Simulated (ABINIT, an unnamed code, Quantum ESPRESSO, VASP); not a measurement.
# SnSe2 (P-3m1, 3 atoms in the cell) computed with different codes at matched settings

Self-consistent single point.

```
SnSe2
1.0
    1.90500    -3.29956     0.00000
    1.90500     3.29956     0.00000
    0.00000     0.00000     6.14000
Sn Se
1 2
Direct
  0.00000   0.00000   0.00000
  0.33333   0.66667   0.25000
  0.66667   0.33333   0.75000
```

Shared settings, as the unnamed code writes them: kpoints.mp_grid.grid = 2 2 1; scf.occupations.method = fermi_dirac; scf.occupations.width = 0.05 eV. Potentials and cutoffs stand in the table.

```tsv
code	model	pressure (GPa)	largest force (eV/Å)	cutoff
unnamed code	PBE, default PAW files	8.98	1.425	420 eV
Quantum ESPRESSO	PBE, SSSP 1.1.2 efficiency (PBE) pseudopotentials	9.16	1.455	40 Ry
VASP	PBE, VASP's PBE PAW potentials (set 64)	8.95	1.447	300 eV
ABINIT	PBE, norm-conserving pseudopotentials (PseudoDojo nc-sr-05 PBE standard)	9.04	1.425	86 Ry
```

The spread over the programs that give each value: pressure within 0.21 GPa; largest force within 0.030 eV/Å.

The unnamed code's pressure is given at a fixed set of plane waves, as the other plane-wave codes print theirs; with its correction for the finite basis it is 9.02 GPa.

On the base mesh (7 7 4) the same programs gave: Quantum ESPRESSO pressure 5.40 GPa; the unnamed code pressure 5.25 GPa; ABINIT pressure 5.30 GPa; VASP pressure 5.22 GPa.

The values differ from the base mesh's, so the mesh still matters here: the table compares the programs at equal settings.

VASP's run is marked for a possible Pulay error in its stress at this cutoff; no cutoff test was made.

The starting cell has typed, rounded lattice constants, without a prior relaxation at this level.

Left out of this page: GPAW, Elk, FLEUR and SIESTA (not drawn, or without a comparable value); CP2K (on another mesh).

Keys are those of the unnamed code.
